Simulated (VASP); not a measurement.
OSZICAR of a VASP run on AlSb (relaxed from the zinc blende structure, space group F-43m):

### OSZICAR
```
       N       E                     dE             d eps       ncg     rms          rms(c)
DAV:   1     0.166726632986E+02    0.16673E+02   -0.27974E+03   464   0.705E+02
DAV:   2    -0.795622374811E+01   -0.24629E+02   -0.24324E+02   608   0.904E+01
DAV:   3    -0.844633829516E+01   -0.49011E+00   -0.48630E+00   584   0.164E+01
DAV:   4    -0.844930989831E+01   -0.29716E-02   -0.29716E-02   688   0.159E+00
DAV:   5    -0.844931809441E+01   -0.81961E-05   -0.81961E-05   608   0.696E-02    0.424E+00
DAV:   6    -0.831332139962E+01    0.13600E+00   -0.11449E-01   520   0.171E+00    0.269E+00
DAV:   7    -0.825988790930E+01    0.53433E-01   -0.16026E-01   608   0.213E+00    0.540E-01
DAV:   8    -0.825996789337E+01   -0.79984E-04   -0.63793E-03   488   0.566E-01    0.999E-02
DAV:   9    -0.826000468338E+01   -0.36790E-04   -0.25035E-04   704   0.119E-01    0.404E-02
DAV:  10    -0.826000367987E+01    0.10035E-05   -0.71335E-06   648   0.177E-02    0.284E-02
DAV:  11    -0.826000713060E+01   -0.34507E-05   -0.61114E-06   584   0.180E-02    0.723E-03
DAV:  12    -0.826000694326E+01    0.18733E-06   -0.34055E-07   304   0.365E-03
   1 F= 0.49884903E+00 E0= 0.49884903E+00  d E =0.498849E+00
       N       E                     dE             d eps       ncg     rms          rms(c)
DAV:   1    -0.658428598083E+01    0.16757E+01   -0.13362E+01   544   0.216E+01    0.354E+00
DAV:   2    -0.623356749143E+01    0.35072E+00   -0.48623E-01   512   0.472E+00    0.198E+00
DAV:   3    -0.608675960728E+01    0.14681E+00   -0.38792E-01   512   0.319E+00    0.660E-01
DAV:   4    -0.608499086987E+01    0.17687E-02   -0.85225E-03   576   0.795E-01    0.621E-01
DAV:   5    -0.608360302744E+01    0.13878E-02   -0.76983E-04   592   0.181E-01    0.189E-01
DAV:   6    -0.608338367580E+01    0.21935E-03   -0.14642E-04   648   0.778E-02    0.118E-02
DAV:   7    -0.608338260394E+01    0.10719E-05   -0.73505E-06   536   0.206E-02    0.480E-03
DAV:   8    -0.608338239828E+01    0.20566E-06   -0.13959E-07   336   0.340E-03
   2 F= 0.94142145E+00 E0= 0.94156410E+00  d E =0.442572E+00
       N       E                     dE             d eps       ncg     rms          rms(c)
DAV:   1    -0.805028760852E+01   -0.19669E+01   -0.59804E+00   600   0.134E+01    0.223E+00
DAV:   2    -0.788215304111E+01    0.16813E+00   -0.28324E-01   512   0.360E+00    0.137E+00
DAV:   3    -0.781218169636E+01    0.69971E-01   -0.21317E-01   536   0.228E+00    0.374E-01
DAV:   4    -0.781103947719E+01    0.11422E-02   -0.51153E-03   520   0.569E-01    0.355E-01
DAV:   5    -0.781032276055E+01    0.71672E-03   -0.59152E-04   648   0.146E-01    0.127E-01
DAV:   6    -0.781025263195E+01    0.70129E-04   -0.64242E-05   600   0.520E-02    0.160E-02
DAV:   7    -0.781025141794E+01    0.12140E-05   -0.34258E-06   544   0.142E-02    0.833E-03
DAV:   8    -0.781025153753E+01   -0.11959E-06   -0.14486E-07   280   0.284E-03
   3 F= 0.39626543E+00 E0= 0.39626543E+00  d E =-.102584E+00
       N       E                     dE             d eps       ncg     rms          rms(c)
DAV:   1    -0.778293368850E+01    0.27318E-01   -0.30133E-03   584   0.307E-01    0.518E-02
DAV:   2    -0.778285411979E+01    0.79569E-04   -0.13011E-04   520   0.753E-02    0.305E-02
DAV:   3    -0.778282335549E+01    0.30764E-04   -0.10140E-04   544   0.496E-02    0.901E-03
DAV:   4    -0.778282306356E+01    0.29194E-06   -0.24767E-06   480   0.125E-02
   4 F= 0.39594168E+00 E0= 0.39594168E+00  d E =-.102907E+00
```

### Question
Which electronic solver shows in the log?

### Answer
It is blocked Davidson (ALGO = Normal, or the opening steps of other solvers). The INCAR had ALGO = Normal.

### Question
Can the final energy be trusted as converged?

### Answer
The run converged. It stopped with EDIFF = 1E-6, NELM = 100, NSW = 40 and EDIFFG = -0.02 after 4 ionic steps (PBEsol GGA, plane waves, VASP's PBE PAW potentials (set 64)). Energy and stress use the plane-wave basis of the starting cell.

The structure was generated: AlSb was put into the zinc blende type (F-43m), its stable phase at ambient pressure, though not at the pressure applied here. This run relaxes it under an external pressure of 30 GPa. Symmetry was kept, so distortions that lower it aren't found.
